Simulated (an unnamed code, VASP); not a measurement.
**Cu: VASP beside the unnamed code**

Aim: how closely do two programs agree when they are given the same cell, functional and k mesh? The cell is taken from a series of runs on this material, whose earlier steps may have relaxed, scaled, displaced or heated it; both programs get it as it stands.

Program: the unnamed code. Level of theory: plane waves, with VASP 6.6.1 beside it; PBEsol. Results are calculated unless marked as measured.

### Step 1. Set-up

The cell holds 3 atoms: 3 Cu. Its edges and angles: a = 2.470 Å, b = 2.470 Å, c = 32.137 Å, α = 90.0°, β = 90.0°, γ = 120.0°. Vacuum lies along c.

### Step 2. The unnamed code: zone-centre phonons, PBEsol

The unnamed code runs on its default PAW (the set named soft_2) files.

Second derivatives magnify differences that forces hide, and they need a tight electronic threshold.

input.yaml reads:

```yaml
crystal:
  lattice:
    - [2.4697446222, 0.0, 0.0]
    - [-1.2348723111, 2.1388615836, 0.0]
    - [0.0, 0.0, 32.1369403581]
  atoms:
    - { symbol: Cu, position: [0.0, 0.0, 0.2028144824] }
    - { symbol: Cu, position: [0.3333333333, 0.6666666667, 0.2671142587] }
    - { symbol: Cu, position: [0.6666666667, 0.3333333333, 0.3314140349] }
  periodic: [true, true, false]
kpoints:
  mp_grid: { grid: [18, 18, 1] }
hamiltonian:
  xc: pbesol
scf:
  occupations: { method: methfessel_paxton, width: 0.15 }
output:
  eigenvalues: true
phonons:
  method: dfpt
```

Command:

```bash
$ dft run input.yaml --threads 8 --pin off --max-ram 14336MiB --backend cpu --events-out ev --progress --plain --runs-dir out
```

Numbers of over 12 decimals in the logs are rounded to 6 here.

Output:

```text
Warning: crystal.symmetry: narrowed to the stabiliser of the run's FFT grids — unitary ops 12 → 6. A phonons.method: dfpt run fills in the rows of the dynamical matrix that it does not solve by its symmetry operations, which is exact only for operations that map its FFT grids onto themselves: filled in by any other, the frequencies could depend on the order in which like atoms are typed, or, by more than the grids' own error, on where the crystal sits among the grids' points. Excluded: 6 operations. The run can therefore solve more perturbations, solve them on more k-points, or both, and cost more. [rest of the remark cut]
Engine: dft, aarch64-unknown-linux-gnu
Pseudopotentials: kind: paw
Pseudopotential: Cu, paw, valence charge 19, recommended cutoff 420 eV (normal), Cu.paw
Functional definition: PBEsol
  exchange = pbesol_x
  correlation = pbesol_c
Crystal: 3 atoms, lattice volume = 169.762 Å³
Basis set: ecut = 420 eV, 3209 PW (Γ), exchange–correlation on 36×36×432 points (8 copies of the dense FFT grid, shifted against one another)
Bands: 35, of which v1, the nominal top of the filled ones, is band 29 counted from 1 (28 counted from 0)
Symmetry: 12 space group operations
k-points: 91 of 324 (irreducible under 2 space group operations, time reversal used)
Non-local potential: Cu, projectors of the file, l = 0: 3, l = 1: 2, l = 2: 3, l = 3: 1
PAW form: soft (Blöchl's): semilocal exchange-correlation on the pseudo side does not see the compensation charge
PAW frozen core: Cu, regenerated for the run's functional, and the local potential with it (the file was generated under x = pbe(κ = 0.804, μ = 0.219515), c = pbe(β = 0.066725))
PAW one-centre angular grid: Cu, 590 points (default); XC on 64 Gauss nodes
Initial density: superposition of atomic densities (neutral atoms: chi_scale 0, normalization atom), corrected by the library's trained network
Initial wavefunctions: pseudopotential atomic-orbital guess
Functional: x = pbesol(κ = 0.804, μ = 0.123457), c = pbesol(β = 0.046)
SCF iter   1: F=—  HF=-19765.211906 eV  |F-HF|=—  |Δ(HF+E_count)|=         —  Δρ=1.07e-2  dr2=1.44e-1  ethr=1.77e-3  ⟨swp⟩=14.3  Hψ=22153  notcnv=0
preconditioner: auto → LDOS  [metal: Δε(μ)=0.074 eV  Ē_g=8.715 eV  σ=0.150 eV  W_gap=0.37  n_scr=22 (ndim 8)  ℏωp=16.4 eV  f_vac=0.760  D(μ)=2.45/eV (n_scr^D=16)  β→1.0]
SCF iter   2: F=—  HF=-19765.333984 eV  |F-HF|=—  |Δ(HF+E_count)|=   1.22e-1  S|Δr|=    0.00e0  Δρ=2.59e-2  dr2=6.11e-1  ethr=2.52e-4  ⟨swp⟩=3.0  Hψ=8672  notcnv=0  defer=138  recentre
SCF iter   3: F=—  HF=-19765.189613 eV  |F-HF|=—  |Δ(HF+E_count)|=   1.44e-1  S|Δr|=    0.00e0  Δρ=3.10e-3  dr2=1.58e-2  ethr=2.52e-4  ⟨swp⟩=2.6  Hψ=6736  notcnv=0  defer=138
SCF iter   4: F=—  HF=-19765.187204 eV  |F-HF|=—  |Δ(HF+E_count)|=   2.41e-3  S|Δr|=    0.00e0  Δρ=7.21e-4  dr2=1.48e-3  ethr=2.76e-5  ⟨swp⟩=3.3  Hψ=7008  notcnv=0  defer=139
SCF iter   5: F=—  HF=-19765.187241 eV  |F-HF|=—  |Δ(HF+E_count)|=   3.72e-5  S|Δr|=    0.00e0  Δρ=6.55e-4  dr2=6.07e-4  ethr=2.59e-6  ⟨swp⟩=3.0  Hψ=5403  notcnv=0  defer=139
SCF iter   6: F=—  HF=-19765.187176 eV  |F-HF|=—  |Δ(HF+E_count)|=   6.53e-5  S|Δr|=    0.00e0  Δρ=1.44e-4  dr2=2.09e-5  ethr=1.06e-6  ⟨swp⟩=2.7  Hψ=5079  notcnv=0  defer=139
SCF iter   7: F=—  HF=-19765.187206 eV  |F-HF|=—  |Δ(HF+E_count)|=   2.97e-5  S|Δr|=    0.00e0  Δρ=7.10e-5  dr2=1.10e-5  ethr=3.66e-8  ⟨swp⟩=3.4  Hψ=6626  notcnv=0  defer=139
SCF iter   8: F=—  HF=-19765.187220 eV  |F-HF|=—  |Δ(HF+E_count)|=   1.45e-5  S|Δr|=    0.00e0  Δρ=2.50e-5  dr2=1.09e-6  ethr=1.93e-8  ⟨swp⟩=1.8  Hψ=3972  notcnv=0  defer=139
SCF iter   9: F=—  HF=-19765.187236 eV  |F-HF|=—  |Δ(HF+E_count)|=   1.58e-5  S|Δr|=    0.00e0  Δρ=7.55e-6  dr2=5.63e-8  ethr=1.92e-9  ⟨swp⟩=2.8  Hψ=5495  notcnv=0  defer=140
SCF iter  10: F=—  HF=-19765.187236 eV  |F-HF|=—  |Δ(HF+E_count)|=   1.06e-7  S|Δr|=    0.00e0  Δρ=3.46e-6  dr2=1.37e-8  ethr=9.88e-11  ⟨swp⟩=3.2  Hψ=7070  notcnv=0  defer=140
SCF iter  11: F=—  HF=-19765.187236 eV  |F-HF|=—  |Δ(HF+E_count)|=   5.58e-9  S|Δr|=    0.00e0  Δρ=2.01e-6  dr2=4.44e-9  ethr=2.41e-11  ⟨swp⟩=2.0  Hψ=4161  notcnv=0  defer=140
SCF iter  12: F=—  HF=-19765.187236 eV  |F-HF|=—  |Δ(HF+E_count)|=   2.15e-9  S|Δr|=    0.00e0  Δρ=2.23e-7  dr2=6.95e-11  ethr=7.79e-12  ⟨swp⟩=3.0  Hψ=6087  notcnv=0  defer=140
SCF iter  13: F=-19765.187236 eV  HF=-19765.187236 eV  |F-HF|=2.62e-10  |Δ(HF+E_count)|=  1.64e-10  S|Δr|=    0.00e0  Δρ=6.14e-8  dr2=5.18e-12  ethr=1.00e-12  ⟨swp⟩=20.9  Hψ=26489  notcnv=0
SCF 1 converged in 13 iterations: F = -19765.187236 eV  dr2 = 5.18e-12
  greatest PAW one-centre occupation: 1.000 electrons in one spin orbital (limit 2), on the Cu atom at site 2 (counted from 0), in its partial waves of l = 0
DFPT response loops at Γ: preconditioner auto → none (partly filled bands, converged f_vac=0.760); β = 0.50; Broyden in place of MSR1
SCF converged after 13 iterations
Stability not checked: this state was not tested for a lower state beside it, because cold or Methfessel-Paxton smearing, or corrected tetrahedra, fill the levels in a way that the test cannot read (fill_not_monotonic; see scf.lower_state_search)
Free energy (F): -19765.187236 eV
Harris-Foulkes:  -19765.187236 eV  (|F-HF|=2.62e-10)
Internal energy: -19765.180492 eV  (E = F + TS)
E sigma→0 (E₀):  -19765.185550 eV
Entropy (-TS):   -0.006744 eV (-2.248 meV/atom)
Fermi energy:    -4.990013 eV
--- Per-component energies (eV) ---
  E_band       = -2316.942143
  E_kinetic    = 901.433653
  E_local      = -348904.630144  (includes V_loc(G=0)·N_el)
  E_nonlocal   = 1176.046121
  E_hartree    = 173102.815379
  E_xc         = -266.383907
  E_vxc        = -345.219190  (∫ρ·V_xc dr)
  E_paw        = -4880.058075  (= ΣΔE_a)
  E_vpaw       = -1350.204102  (= ΣTr[D̂ρ^β])
  E_aug_tail   = 0.000823  (compensation charges beyond the density's cutoff)
  E_ewald      = 159104.977052
  E_core_change = 0.618607  (= ΣΔE_core)
  E_smearing   = -0.006744  (= −TS)
  E_closure    = -0.000000  (closes the sum)
  Σ components = -19765.187236   (vs F -19765.187236, Δ=0.00e0)
--- Band table (eV; the first three rows and the last of 91) ---
  k-point 0: bands = [... 25 lower, -6.8943, -6.8943, -6.7417, -6.6811, -6.6811, -5.4284, -0.5500 (-0.5532°), -0.1785 (-0.2025°), ... 2 higher]
  k-point 1: bands = [... 25 lower, -7.1163, -6.8971, -6.8526, -6.6812, -6.4519, -5.1298, -0.4622 (-0.4652°), -0.0755 (-0.0997°), ... 2 higher]
  k-point 2: bands = [... 25 lower, -7.2634, -7.0572, -6.9077, -6.6813, -6.0520, -4.4730, -0.1989 (-0.2014°), 0.2333 (0.2086°), ... 2 higher]
  k-point 90: bands = [... 25 lower, -6.7045, -6.5739, -4.9134, -3.7773, -1.3302, 1.7436, 2.3362, 3.5177, ... 2 higher]
  ° read free of the cell's end (the report's vacuum.weakly_bound_levels)
--- Phonons (Γ-DFPT): 6 representative perturbations + reference, on 91 of 324 k-points (Σ response iterations 26) ---
  ASR residual: 1.390e-4 → 0.000e0 eV/Å²; symmetrization residual: 1.615e-5 eV/Å²
  The last average, over the group as it would stand without the narrowing to the FFT grids, took up to 1.197e-6 eV/Å² of the zone centre's force constants
  ASR residual per site (eV/Å²): 3.25e-5 1.39e-4 3.20e-5
  Γ frequencies (cm⁻¹): 0.00 0.00 0.00 52.34 52.34 101.79 101.79 139.87 231.87
  non-analytic LO–TO correction: not included (Born effective charges unavailable; polar crystals: no LO–TO splitting at Γ)
```

Wall time 45 s (8 threads of Arm Neoverse V2, shared host); peak memory 1.8 GiB.

[end of part 1 of 2]

[Lines on the potential files, build, host, timing and source positions are cut from VASP's logs without a mark.]

[Logs are printed without paths, hosts, clocks, repeated set-up lines and the standing remarks that a program may print on its own settings, such as how far it seeks lower states.]

[Hosts, paths, dates, database ids (printed as entryN), source tags and the programs' standing remarks are cut or masked in the printed files.]

[VASP runs that did not converge can be left out without a line of their own.]
